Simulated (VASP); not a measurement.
VASP ran on this input.

KPOINTS:
```
Automatic mesh
0
Gamma
11 11 11
0 0 0
```

INCAR:
```
ALGO = Normal
EDIFF = 1E-6
EDIFFG = -0.02
ENCUT = 520
GGA = PE
IBRION = 2
ISIF = 3
ISMEAR = 1
ISPIN = 2
IVDW = 11
LASPH = T
LCHARG = F
LMAXMIX = 4
LORBIT = 10
LREAL = F
LWAVE = F
MAGMOM = 4.0 -4.0 0.0 0.0
NELM = 100
NSW = 60
PREC = Accurate
SIGMA = 0.1
SYSTEM = FeO
```

### POSCAR
```
FeO
1.0
  4.4916106049   2.4824466817   2.4824466817
  2.4824466817   4.4916106049   2.4824466817
  2.4824466817   2.4824466817   4.4916106049
Fe O
2 2
Cartesian
  0.0000000000   0.0000000000   0.0000000000
  4.7282519841   4.7282519841   4.7282519841
  2.3641259921   2.3641259921   2.3641259921
  7.0923779762   7.0923779762   7.0923779762
```

POTCAR, in this order: Fe O (PBE.64 set). Program: vasp_std.

**Question.** Translate this PBE-D3 (zero damping) calculation to Quantum ESPRESSO's pw.x.

**Answer.** One equivalent input (not run):
```
&CONTROL
  calculation = 'vc-relax'
  pseudo_dir = './pseudo'
  outdir = './out'
  tprnfor = .true.
  tstress = .true.
  nstep = 60
  forc_conv_thr = 0.00078
/
&SYSTEM
  ibrav = 0
  nat = 4
  ntyp = 3
  ecutwfc = 90
  occupations = 'smearing'
  smearing = 'methfessel-paxton'
  degauss = 0.00735
  input_dft = 'pbe'
  vdw_corr = 'grimme-d3'
  dftd3_version = 3
  dftd3_threebody = .false.
  nspin = 2
  starting_magnetization(1) = 0.4
  starting_magnetization(2) = -0.4
/
&ELECTRONS
  conv_thr = 7.3e-08
  electron_maxstep = 100
/
&IONS
/
&CELL
/
ATOMIC_SPECIES
  Fe1 55.845 Fe.upf
  Fe2 55.845 Fe.upf
  O 15.999 O.upf
CELL_PARAMETERS angstrom
     4.4916106    2.4824467    2.4824467
     2.4824467    4.4916106    2.4824467
     2.4824467    2.4824467    4.4916106
ATOMIC_POSITIONS crystal
  Fe1  0.0000000  0.0000000  0.0000000
  Fe2  0.5000000  0.5000000  0.5000000
  O    0.2500000  0.2500000  0.2500000
  O    0.7500000  0.7500000  0.7500000
K_POINTS automatic
  11 11 11 0 0 0
```
Limits of the translation: the potentials are each code's own (VASP's PAW set, PseudoDojo norm-conserving files in pw.x), so ENCUT and ecutwfc are chosen apart and not converted; conv_thr bounds pw.x's estimated SCF error, while EDIFF bounds the energy change between steps; starting_magnetization is a fraction of the valence charge and MAGMOM a moment in μB, so they match only roughly; forc_conv_thr acts on force components and is met together with etot_conv_thr.

The compound is FeO in the rock salt, AFM-II order structure. It was relaxed first, which changed the volume by -6 %. The start is the result of an earlier pass.
